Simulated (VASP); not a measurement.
OSZICAR of a VASP run on Ba (bcc):

### OSZICAR
```
       N       E                     dE             d eps       ncg     rms          rms(c)
DAV:   1     0.497759187728E+02    0.49776E+02   -0.47425E+03  1296   0.939E+02
DAV:   2    -0.433340454273E+00   -0.50209E+02   -0.49474E+02  1594   0.158E+02
DAV:   3    -0.194237134451E+01   -0.15090E+01   -0.14987E+01  1629   0.290E+01
DAV:   4    -0.197092650919E+01   -0.28555E-01   -0.28522E-01  1875   0.348E+00
DAV:   5    -0.197122719164E+01   -0.30068E-03   -0.30059E-03  1725   0.250E-01    0.333E+00
DAV:   6    -0.194691511894E+01    0.24312E-01   -0.25706E-02  1539   0.131E+00    0.187E+00
DAV:   7    -0.193687680301E+01    0.10038E-01   -0.32510E-02  1896   0.141E+00    0.152E-01
DAV:   8    -0.193685226181E+01    0.24541E-04   -0.81335E-04  1491   0.249E-01    0.158E-02
DAV:   9    -0.193683933290E+01    0.12929E-04   -0.37114E-05  1518   0.494E-02    0.705E-03
DAV:  10    -0.193683903206E+01    0.30084E-06   -0.15048E-06  1648   0.998E-03
   1 F= -.63362939E+00 E0= -.63390912E+00  d E =-.633629E+00
```

Q: Which electronic solver shows in the log?

A: It is blocked Davidson (ALGO = Normal, or the opening steps of other solvers). The INCAR had ALGO = Normal.

Q: Can the final energy be trusted as converged?

A: The run converged. It stopped with EDIFF = 1E-6, NELM = 100, NSW = 40 and EDIFFG = -0.02 after 1 ionic step (PBEsol GGA, plane waves, VASP's PBE PAW potentials (set 64)).

The solid is elemental Ba in the bcc structure. This run relaxes it under an external pressure of 5 GPa, so F and E0 in the last line are enthalpies that include the PV term. The energy without that term is the one in the last DAV line.
